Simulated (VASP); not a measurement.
Data:

```
CELL_PARAMETERS angstrom
      5.47308     0.00000     0.00000
      0.00000     5.47308     0.00000
      0.00000     0.00000     3.95972
ATOMIC_POSITIONS crystal
  Na 0.00000 0.50000 0.50000
  Na 0.50000 0.00000 0.50000
  Nb 0.50000 0.50000 0.00000
  Nb 0.00000 0.00000 0.00000
  O  0.80414 0.69586 0.00000
  O  0.19586 0.30414 0.00000
  O  0.30414 0.80414 0.00000
  O  0.69586 0.19586 0.00000
  O  0.00000 0.00000 0.50000
  O  0.50000 0.50000 0.50000
```

Method: r2SCAN meta-GGA, VASP's PBE PAW potentials (set 64) (plane waves; VASP 6.6.1). Run with 520 eV cut-off, 5×5×6 Γ-centred mesh, tetrahedra with Blöchl corrections, potentials Na_pv Nb_sv O.

Task: Give the energies of bands 29 to 42 at the high-symmetry points, in eV from the valence-band maximum.

Result: 
| band | Γ | X | M | Z | R | A |
|---|---|---|---|---|---|---|
| 29 | -1.85 | -2.17 | -2.13 | -2.84 | -3.64 | -2.57 |
| 30 | -1.85 | -2.17 | -2.13 | -2.53 | -3.64 | -2.57 |
| 31 | -1.52 | -1.76 | -2.07 | -2.02 | -2.97 | -2.00 |
| 32 | -1.18 | -1.76 | -2.07 | -2.02 | -2.97 | -2.00 |
| 33 | -1.02 | -1.62 | -1.60 | -1.57 | -0.74 | -1.81 |
| 34 | -1.02 | -1.62 | -1.60 | -0.65 | -0.74 | -1.81 |
| 35 | -0.82 | -1.28 | -0.88 | -0.65 | -0.65 | -1.43 |
| 36 | -0.64 | -1.28 | -0.88 | -0.52 | -0.65 | -1.43 |
| 37 | -0.64 | -0.60 | -0.84 | 0.00 | -0.47 | -0.08 |
| 38 | -0.61 | -0.60 | -0.84 | 0.00 | -0.47 | -0.08 |
| 39 | 2.10 | 3.48 | 2.21 | 2.42 | 4.39 | 4.58 |
| 40 | 2.10 | 3.48 | 2.21 | 4.76 | 4.39 | 4.58 |
| 41 | 2.36 | 3.57 | 4.43 | 4.76 | 5.19 | 4.81 |
| 42 | 4.75 | 3.57 | 4.43 | 4.91 | 5.19 | 4.81 |

The gap is indirect, 2.10 eV, from the valence maximum at Z to the conduction minimum at Γ.

The structure comes from a computed database's NaNbO3 entry (P4/mbm); how it stands against other phases isn't given here. It was relaxed first.
